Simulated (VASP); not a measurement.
Level of theory: vdW-DF2, VASP's PBE PAW potentials (set 64) (plane waves; VASP).

Input for VASP

### POSCAR
```
Li2S
4.0677950
  0.0000000000   0.7071067555   0.7071067555
  0.7071067555   0.0000000000   0.7071067555
  0.7071067555   0.7071067555   0.0000000000
Li S
2 1
direct
  0.2500000000   0.2500000000   0.2500000000
  0.7500000000   0.7500000000   0.7500000000
  0.0000000000   0.0000000000   0.0000000000
```

INCAR:
```
SYSTEM = Li2S
PREC = Accurate
ENCUT = 520
EDIFF = 1E-7
NELM = 100
ALGO = Normal
LREAL = .FALSE.
LASPH = .TRUE.
ISMEAR = 0
SIGMA = 0.05
GGA = ML
ZAB_VDW = -1.8867
LUSE_VDW = .TRUE.
AGGAC = 0.0
LWAVE = .FALSE.
LCHARG = .FALSE.
ISIF = 2
```

**KPOINTS**
```
Automatic mesh
0
Gamma
7 7 7
0 0 0
```

POTCAR, in this order: Li_sv S (PBE.64 set). Program: vasp_std.

Output of the run:

File OUTCAR:
```
 ion  position               nearest neighbor table
   1  0.250  0.250  0.250-   3 2.49   3 2.49   3 2.49   3 2.49
   2  0.750  0.750  0.750-   3 2.49   3 2.49   3 2.49   3 2.49
   3  0.000  0.000  0.000-   2 2.49   2 2.49   2 2.49   1 2.49   2 2.49   1 2.49   1 2.49   1 2.49
  LATTYP: Found a face centered cubic cell.
 ALAT       =     5.7527306490
 Subroutine PRICEL returns:
 Original cell was already a primitive cell.
 Subroutine GETGRP returns: Found 48 space group operations
The static configuration has the point symmetry O_h .
The dynamic configuration has the point symmetry O_h .
 Subroutine INISYM returns: Found 48 space group operations
 Subroutine IBZKPT returns following result:
 Found     20 irreducible k-points:

 Following reciprocal coordinates:
            Coordinates               Weight
  0.000000  0.000000  0.000000      1.000000
  0.142857  0.000000  0.000000      8.000000
  0.285714  0.000000  0.000000      8.000000
  0.428571  0.000000  0.000000      8.000000
  0.142857  0.142857  0.000000      6.000000
  0.285714  0.142857  0.000000     24.000000
  0.428571  0.142857  0.000000     24.000000
 -0.428571  0.142857  0.000000     24.000000
...
```

### OSZICAR
```
       N       E                     dE             d eps       ncg     rms          rms(c)
DAV:   1     0.435839513686E+02    0.43584E+02   -0.58362E+03   400   0.117E+03
DAV:   2    -0.289222823776E+01   -0.46476E+02   -0.44962E+02   518   0.197E+02
DAV:   3    -0.925287090181E+01   -0.63606E+01   -0.63394E+01   700   0.578E+01
DAV:   4    -0.955444870525E+01   -0.30158E+00   -0.30137E+00   618   0.140E+01
DAV:   5    -0.956042795014E+01   -0.59792E-02   -0.59790E-02   646   0.190E+00    0.350E+00
DAV:   6    -0.909130565218E+01    0.46912E+00   -0.12930E+00   428   0.516E+00    0.281E+00
DAV:   7    -0.908696249321E+01    0.43432E-02   -0.30844E-01   554   0.298E+00    0.240E+00
DAV:   8    -0.909718947399E+01   -0.10227E-01   -0.49545E-02   430   0.209E+00    0.581E-01
DAV:   9    -0.909589131898E+01    0.12982E-02   -0.72488E-03   558   0.458E-01    0.160E-01
DAV:  10    -0.909578833247E+01    0.10299E-03   -0.68814E-04   432   0.283E-01    0.999E-02
DAV:  11    -0.909579670185E+01   -0.83694E-05   -0.28210E-05   644   0.528E-02    0.444E-02
DAV:  12    -0.909579826400E+01   -0.15622E-05   -0.16501E-05   470   0.249E-02    0.119E-02
DAV:  13    -0.909579729880E+01    0.96520E-06   -0.23410E-06   468   0.967E-03    0.442E-03
DAV:  14    -0.909579726439E+01    0.34410E-07   -0.11715E-07   476   0.254E-03
   1 F= -.90957973E+01 E0= -.90957973E+01  d E =-.715988E-26
```

### OUTCAR
```
------------------------ aborting loop because EDIFF is reached ----------------------------------------
  FORCE on cell =-STRESS in cart. coord.  units (eV):
  Direction    XX          YY          ZZ          XY          YZ          ZX
  --------------------------------------------------------------------------------------
  Total        0.0016803      0.0016803      0.0016803     -0.0000000     -0.0000000     -0.0000000
  in kB        0.0565628      0.0565628      0.0565628     -0.0000000     -0.0000000     -0.0000000
  external PRESSURE =       0.0565628 kB  Pullay stress =       0.0000000 kB
  volume of cell :       47.60
      direct lattice vectors                 reciprocal lattice vectors
     0.000000000  2.876365325  2.876365325    -0.173830492  0.173830492  0.173830492
     2.876365325  0.000000000  2.876365325     0.173830492 -0.173830492  0.173830492
     2.876365325  2.876365325  0.000000000     0.173830492  0.173830492 -0.173830492
 POSITION                                       TOTAL-FORCE (eV/Angst)
 -----------------------------------------------------------------------------------
      1.43818      1.43818      1.43818        -0.000000     -0.000000     -0.000000
      4.31455      4.31455      4.31455         0.000000      0.000000      0.000000
      0.00000      0.00000      0.00000         0.000000      0.000000      0.000000
 -----------------------------------------------------------------------------------
    total drift:                                0.000000     -0.000000      0.000000
  FREE ENERGIE OF THE ION-ELECTRON SYSTEM (eV)
  ---------------------------------------------------
  free  energy   TOTEN  =        -9.0957972644 eV

  energy  without entropy=       -9.0957972644  energy(sigma->0) =       -9.09579726
```
(Selected blocks of OUTCAR.)

The compound is Li2S in the antifluorite structure. It was relaxed first.
